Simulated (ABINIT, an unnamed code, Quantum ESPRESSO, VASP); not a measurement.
**Code comparison for CaSe (Fm-3m, 2 atoms in the cell)**

Self-consistent single point.

```yaml
crystal:
  lattice:
    - [0.00000, 2.96000, 2.96000]
    - [2.96000, 0.00000, 2.96000]
    - [2.96000, 2.96000, 0.00000]
  atoms:
    - { symbol: Ca, position: [0.00000, 0.00000, 0.00000] }
    - { symbol: Se, position: [0.50000, 0.50000, 0.50000] }
```

Shared settings, as the unnamed code writes them: kpoints.mp_grid.grid = 5 5 5; magnetization.spin_orbit = true; scf.occupations.method = fermi_dirac; scf.occupations.width = 0.0015 Ry. Potentials and cutoffs stand in the table.

| code | model | pressure (GPa) | gap on the mesh (eV) | cutoff |
|---|---|---|---|---|
| VASP | PBE, spin-orbit coupling, VASP's PBE PAW potentials (set 64) | – | 2.012 | 300 eV |
| Quantum ESPRESSO | PBE, spin-orbit coupling, PseudoDojo fully relativistic norm-conserving (PBE) pseudopotentials | 0.98 | 2.019 | 90 Ry |
| unnamed code | PBE with spin-orbit coupling, default PAW files | 0.99 | 2.021 | 30.9 Ry |
| ABINIT | PBE, spin-orbit coupling, norm-conserving pseudopotentials (PseudoDojo nc-fr-04 PBE standard) | 0.97 | 2.019 | 43 Ha |

A dash marks a value that a program does not give, or that is left out as unsure.

Gaps are read on the mesh.

The spread over the programs that give each value: pressure within 0.02 GPa; gap on the mesh within 0.009 eV.

The unnamed code's pressure is given at a fixed set of plane waves, as the other plane-wave codes print theirs.

VASP's run is marked for a possible Pulay error in its stress at this cutoff; no cutoff test was made.

The starting cell has typed, rounded lattice constants, without a prior relaxation at this level.

Left out of this page: Elk and SIESTA (not drawn, or without a comparable value); FLEUR (with a known weakness of the program).

Keys are those of the unnamed code.
